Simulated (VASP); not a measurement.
BaIn2As2:

```
Ba In As
1.0
    10.27460    0.00000    0.00000
     0.00000    4.30050    0.00000
    -1.29377    0.00000   13.26878
Ba In As
4 8 8
Cartesian
  0.8914 2.1503 10.4250
  8.0894 2.1503 2.8438
  5.1373 0.0000 0.0000
  -0.6469 0.0000 6.6344
  1.6475 2.1503 4.4136
  7.3333 2.1503 8.8552
  3.9476 2.1503 2.9605
  5.0333 2.1503 10.3082
  1.0977 0.0000 0.9122
  7.8832 0.0000 12.3565
  3.3233 0.0000 7.4053
  5.6576 0.0000 5.8635
  1.7089 2.1503 7.0898
  7.2720 2.1503 6.1790
  2.7228 2.1503 0.4949
  6.2580 2.1503 12.7738
  0.2353 0.0000 3.4971
  8.7455 0.0000 9.7717
  5.5685 0.0000 3.1743
  3.4123 0.0000 10.0945
```

The cell comes from a database or a generator and needn't be the stable form of this composition.

* Program: VASP 6.6.1
* Task: relaxation of cell and atoms
* Functional: LDA
* Potentials or basis: VASP PAW LDA potentials, release 64 (Ba_sv, In_d, As)
* Cutoff: 600 eV
* k mesh: 4 × 6 × 2
* Occupations: gaussian, width 0.03 eV
* Spin: no spin polarisation

At the start: pressure -1.4 GPa; volume 29.31 Å³/atom.

Question: Where does the relaxation end?

Answer: Over 13 steps the energy falls by 4.0 meV/atom and the volume is 28.47 Å³/atom (-2.9 %); space group P2/m (No. 10, to 0.05 Å).

The path:
```
step  energy change (eV)  largest force (eV/Å)  pressure (GPa)  volume (Å³)
   1              0.0000                0.1034           -1.40       586.29
   2             -0.0650                0.1077            0.51       564.82
   3             -0.0734                0.0732            0.00       570.14
   4             -0.0734                0.0749            0.03       569.82
   5             -0.0761                0.0521            0.03       569.62
   6             -0.0780                0.0938            0.03       569.28
   7             -0.0792                0.0335           -0.01       569.70
   8             -0.0793                0.0178           -0.03       569.86
   9             -0.0795                0.0169            0.02       569.35
  10             -0.0795                0.0174            0.02       569.24
  11             -0.0796                0.0106            0.00       569.41
  12             -0.0796                0.0103           -0.01       569.49
  13             -0.0796                0.0069            0.00       569.44
```

Final structure:
```
CELL_PARAMETERS angstrom
10.13191 0.00000 0.02791
0.00000 4.27695 0.00000
-1.23967 0.00000 13.13733
ATOMIC_POSITIONS crystal
Ba 0.18537 0.50000 0.78593
Ba 0.81463 0.50000 0.21407
Ba 0.50000 0.00000 0.00000
Ba 0.00000 0.00000 0.50000
In 0.20100 0.50000 0.33294
In 0.79900 0.50000 0.66706
In 0.41262 0.50000 0.22179
In 0.58738 0.50000 0.77821
In 0.11565 0.00000 0.06832
In 0.88435 0.00000 0.93168
In 0.39322 0.00000 0.55822
In 0.60678 0.00000 0.44178
As 0.23306 0.50000 0.53526
As 0.76694 0.50000 0.46474
As 0.27024 0.50000 0.03645
As 0.72976 0.50000 0.96355
As 0.05531 0.00000 0.26386
As 0.94469 0.00000 0.73614
As 0.57315 0.00000 0.23889
As 0.42685 0.00000 0.76111
```

Time and hardware: the LDA cell relaxation behind this (20 atoms in its input) needed 58 min (wall time) on 8 MPI ranks of Intel Xeon 6975P-C (Granite Rapids). Launch command: `mpirun -np 8 vasp_std > vasp.out`. The host was shared with other jobs, which can slow a run.
